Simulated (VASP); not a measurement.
# NbN in VASP: notebook, part 2 of 2

VASP 6.6.1. Earlier steps stand in the parts before.

**3. Single point, PBE**

INCAR

```
SYSTEM = NbN
ALGO = Normal ; DIPOL = 0.5 0.5 0.500
EDIFF = 1E-6 ; ENCUT = 520
GGA = PE ; GGA_COMPAT = .FALSE.
IDIPOL = 3 ; ISIF = 2
ISMEAR = -1 ; LASPH = .TRUE.
LCHARG = .TRUE. ; LDIPOL = .TRUE.
LELF = .TRUE. ; LREAL = .FALSE.
LVACPOTAV = .TRUE. ; LVHAR = .TRUE.
LWAVE = .FALSE. ; NBANDS = 46
NELM = 120 ; NELMDL = -8
PREC = Accurate ; SIGMA = 0.1
```

KPOINTS

```
k-points
0
G
  13 13 1
  0 0 0
```

POSCAR

```
NbN
1.0
    3.1267856450      0.0000000000      0.0000000000
    0.0000000000      3.1267856450      0.0000000000
    0.0000000000      0.0000000000     22.6329000000
Nb N
4 4
Direct
    0.0000000000      0.0000000000      0.3592985092
    0.5000000000      0.5000000000      0.4458568795
    0.0000000000      0.0000000000      0.5541431203
    0.5000000000      0.5000000000      0.6407014905
    0.5000000000      0.5000000000      0.3449984527
    0.0000000000      0.0000000000      0.4530674125
    0.5000000000      0.5000000000      0.5469325874
    0.0000000000      0.0000000000      0.6550015467
```

Potentials or basis: VASP PAW PBE potentials, release 64 (Nb_sv, N).

Started as:

```
$ cat potpaw_PBE.64/Nb_sv/POTCAR potpaw_PBE.64/N/POTCAR > POTCAR
$ mpirun -np 1 vasp_std > vasp.out
```

OUTCAR:

```text
SYSTEM = NbN
   EDIFF = 1E-6
   ENCUT = 520
   GGA = PE
   ISIF = 2
   ISMEAR = -1
   LASPH = .TRUE.
   LREAL = .FALSE.
   NELM = 120
   NELMDL = -8
   PREC = Accurate

 ion  position               nearest neighbor table
   1  0.000  0.000  0.359-   6 2.12   5 2.23   5 2.23   5 2.23   5 2.23   2 2.95   2 2.95   2 2.95
                             2 2.95
   2  0.500  0.500  0.446-   6 2.22   6 2.22   6 2.22   6 2.22   5 2.28   7 2.29   1 2.95   1 2.95
                             1 2.95   1 2.95
   3  0.000  0.000  0.554-   7 2.22   7 2.22   7 2.22   7 2.22   8 2.28   6 2.29   4 2.95   4 2.95
                             4 2.95   4 2.95
   4  0.500  0.500  0.641-   7 2.12   8 2.23   8 2.23   8 2.23   8 2.23   3 2.95   3 2.95   3 2.95
                             3 2.95
   5  0.500  0.500  0.345-   1 2.23   1 2.23   1 2.23   1 2.23   2 2.28
   6  0.000  0.000  0.453-   1 2.12   2 2.22   2 2.22   2 2.22   2 2.22   3 2.29
   7  0.500  0.500  0.547-   4 2.12   3 2.22   3 2.22   3 2.22   3 2.22   2 2.29
   8  0.000  0.000  0.655-   4 2.23   4 2.23   4 2.23   4 2.23   3 2.28

  LATTYP: Found a simple tetragonal cell.
 ALAT       =     3.1267856450
 C/A-ratio  =     7.2383919365

  Lattice vectors:
[... 208 lines left out ...]
      3     -52.7174      2.00000
      4     -52.6951      2.00000
      5     -29.2570      2.00000
      6     -29.1589      2.00000
[... 1165 lines left out ...]
     45       6.1063      0.00000
     46       6.4097      0.00000

 [... further k-points ...]

------------------------ aborting loop because EDIFF is reached ----------------------------------------

  FORCE on cell =-STRESS in cart. coord.  units (eV):
  Direction    XX          YY          ZZ          XY          YZ          ZX
  --------------------------------------------------------------------------------------
  -------------------------------------------------------------------------------------
  Total       -8.9472277     -8.9472277     -0.2195106      0.0000000     -0.0000000      0.0000000
  in kB      -64.7832379    -64.7832379     -1.5893871      0.0000000     -0.0000000      0.0000000
  external PRESSURE =     -43.7186210 kB  Pullay stress =       0.0000000 kB

 VOLUME and BASIS-vectors are now :
 -----------------------------------------------------------------------------
  energy-cutoff  :      520.00
  volume of cell :      221.28
      direct lattice vectors                 reciprocal lattice vectors
     3.126785645  0.000000000  0.000000000     0.319817254  0.000000000  0.000000000
     0.000000000  3.126785645  0.000000000     0.000000000  0.319817254  0.000000000
     0.000000000  0.000000000 22.632900000     0.000000000  0.000000000  0.044183467

 POSITION                                       TOTAL-FORCE (eV/Angst)
 -----------------------------------------------------------------------------------
      0.00000      0.00000      8.13197        -0.000000     -0.000000      0.008222
      1.56339      1.56339     10.09103        -0.000000      0.000000      0.005597
      0.00000      0.00000     12.54187        -0.000000      0.000000     -0.005597
      1.56339      1.56339     14.50093        -0.000000      0.000000     -0.008222
      1.56339      1.56339      7.80832        -0.000000     -0.000000      0.011404
      0.00000      0.00000     10.25423        -0.000000      0.000000     -0.011151
      1.56339      1.56339     12.37867         0.000000      0.000000      0.011151
      0.00000      0.00000     14.82458        -0.000000      0.000000     -0.011404
 -----------------------------------------------------------------------------------
    total drift:                                0.000000     -0.000000      0.000060

  FREE ENERGIE OF THE ION-ELECTRON SYSTEM (eV)
  ---------------------------------------------------
  free  energy   TOTEN  =       -81.1151347110 eV

  energy  without entropy=      -80.9773641930  energy(sigma->0) =      -81.04624945

 vacuum level on the upper side and lower side of the slab         6.497         6.497
```

stdout:

```text
POSCAR found type information on POSCAR NbN
 POSCAR found :  2 types and       8 ions
 scaLAPACK will be used
 LDA part: xc-table for (Slater+PW92), standard interpolation
 POSCAR, INCAR and KPOINTS ok, starting setup
 FFT: planning ... GRIDC
 FFT: planning ... GRID_SOFT
 FFT: planning ... GRID
 WAVECAR not read
 entering main loop
 -----------------------------------------------------------------------------
|                                                                             |
|           W    W    AA    RRRRR   N    N  II  N    N   GGGG   !!!           |
|           W    W   A  A   R    R  NN   N  II  NN   N  G    G  !!!           |
|           W    W  A    A  R    R  N N  N  II  N N  N  G       !!!           |
|           W WW W  AAAAAA  RRRRR   N  N N  II  N  N N  G  GGG   !            |
|           WW  WW  A    A  R   R   N   NN  II  N   NN  G    G                |
|           W    W  A    A  R    R  N    N  II  N    N   GGGG   !!!           |
|                                                                             |
|     Did not find any points to average over, which means that no vacuum     |
|     field-free region was found. Please increase the size of  your cell     |
|     in the dimension of the dipole correction to obtain accurate            |
|     workfunction values.                                                    |
|                                                                             |
 -----------------------------------------------------------------------------
```

It took 11 min on 1 thread of Oxide Virtual Turin-like, shared host; peak memory 0.39 GiB.

Results:

| Item | Value |
| --- | --- |
| Free energy | -81.1151 eV |
| Largest force | 0.011 eV/Å |
| Band gap on the k mesh | zero (bands 36 and 37 overlap by 2.30 eV) |

Forces in eV/Å, atoms in the order of the input:
```
Nb   0.000  0.000  0.008
Nb   0.000  0.000  0.006
Nb   0.000  0.000 -0.006
Nb   0.000  0.000 -0.008
N    0.000  0.000  0.011
N    0.000  0.000 -0.011
N    0.000  0.000  0.011
N    0.000  0.000 -0.011
```

Levels at points of the mesh, in eV from the Fermi level:
```
           k point  band 33  band 34  band 35  band 36  band 37  band 38  band 39  band 40
(0.00, 0.00, 0.00)    -2.76    -2.76    -2.34    -1.77    -1.27    -1.27    -0.02    -0.02
```

**4. Single point, PBE**

INCAR

```
PREC = Accurate
ENCUT = 520
EDIFF = 1E-6
ISMEAR = -1
SIGMA = 0.1
LREAL = False
LASPH = True
NELM = 120
ALGO = Normal
ISIF = 2
LWAVE = False
LCHARG = False
LDIPOL = True
IDIPOL = 3
DIPOL = 0.5 0.5 0.500
GGA = PE
NBANDS = 46
GGA_COMPAT = False
NELMDL = -8
```

KPOINTS

```
Automatic mesh
0
Gamma
  13 13 1
```

POSCAR is that of step 3.

Started as:

```
$ cat potpaw_PBE.64/Nb_sv/POTCAR potpaw_PBE.64/N/POTCAR > POTCAR
$ mpirun -np 1 vasp_std > vasp.out
```

Run time: 12 min. Hardware: 1 thread of Oxide Virtual Turin-like, shared host; peak memory 0.39 GiB.

The run converged. Its results:

* Free energy: -81.1151 eV
* Largest force: 0.011 eV/Å
* Band gap on the k mesh: zero (bands 36 and 37 overlap by 2.30 eV)

Forces in eV/Å, atoms in the order of the input:
```
Nb   0.000  0.000  0.008
Nb   0.000  0.000  0.006
Nb   0.000  0.000 -0.006
Nb   0.000  0.000 -0.008
N    0.000  0.000  0.011
N    0.000  0.000 -0.011
N    0.000  0.000  0.011
N    0.000  0.000 -0.011
```

Levels at points of the mesh, in eV from the Fermi level:
```tsv
k point	band 34	band 35	band 36	band 37	band 38	band 39
(0.00, 0.00, 0.00)	-2.76	-2.34	-1.77	-1.27	-1.27	-0.02
```

**5. Single point, PBE**

INCAR

```
SYSTEM = NbN
PREC = Accurate ; ENCUT = 520
EDIFF = 1E-6 ; ISMEAR = -1
SIGMA = 0.1 ; LREAL = .False.
LASPH = .True. ; NELM = 120
ALGO = Normal ; ISIF = 2
LWAVE = .False. ; LCHARG = .False.
GGA = PE ; NBANDS = 46
GGA_COMPAT = .False. ; NELMDL = -8
```

KPOINTS

```
Automatic mesh
0
Gamma
  13 13 1
  0 0 0
```

POSCAR is that of step 4.

Started as:

```
$ cat potpaw_PBE.64/Nb_sv/POTCAR potpaw_PBE.64/N/POTCAR > POTCAR
$ mpirun -np 1 vasp_std > vasp.out
```

Wall time 11 min (1 thread of Oxide Virtual Turin-like, shared host); peak memory 0.39 GiB.

It converged, with:

| Property | Result |
| --- | --- |
| Free energy | -81.1151 eV |
| Largest force | 0.011 eV/Å |
| Band gap on the k mesh | zero (bands 36 and 37 overlap by 2.30 eV) |

Forces in eV/Å, atoms in the order of the input:
```
Nb   0.000  0.000  0.008
Nb   0.000  0.000  0.006
Nb   0.000  0.000 -0.006
Nb   0.000  0.000 -0.008
N    0.000  0.000  0.011
N    0.000  0.000 -0.011
N    0.000  0.000  0.011
N    0.000  0.000 -0.011
```

Levels at points of the mesh, in eV from the Fermi level:
```
           k point  band 32  band 33  band 34  band 35  band 36  band 37  band 38  band 39  band 40  band 41
(0.00, 0.00, 0.00)    -2.80    -2.76    -2.76    -2.34    -1.77    -1.27    -1.27    -0.02    -0.02     0.00
```

Caveat: there is no dipole correction, which matters where the two faces differ.

**6. The runs side by side**

| task | cell | dipole correction | gap on the mesh (eV) | largest force (eV/Å) |
| --- | --- | --- | --- | --- |
| relaxation of the atoms | atoms relaxed, atomic positions A | yes | none | - |
| single point | as given, atomic positions B | yes | none | 0.01 |
| single point | as given, atomic positions B | no | none | 0.01 |

Alike in all rows: level PBE; potentials or basis VASP PAW PBE potentials, release 64 (Nb_sv, N); no spin polarisation; k mesh 13 × 13 × 1; cutoff (eV) 520; smearing fermi-dirac 0.1 eV.

Caveats: the highest band is partly filled, so the run has too few bands (at least some runs); there is no dipole correction, which matters where the two faces differ (at least some runs).

Absolute energies hang on the potentials; compare differences alone.
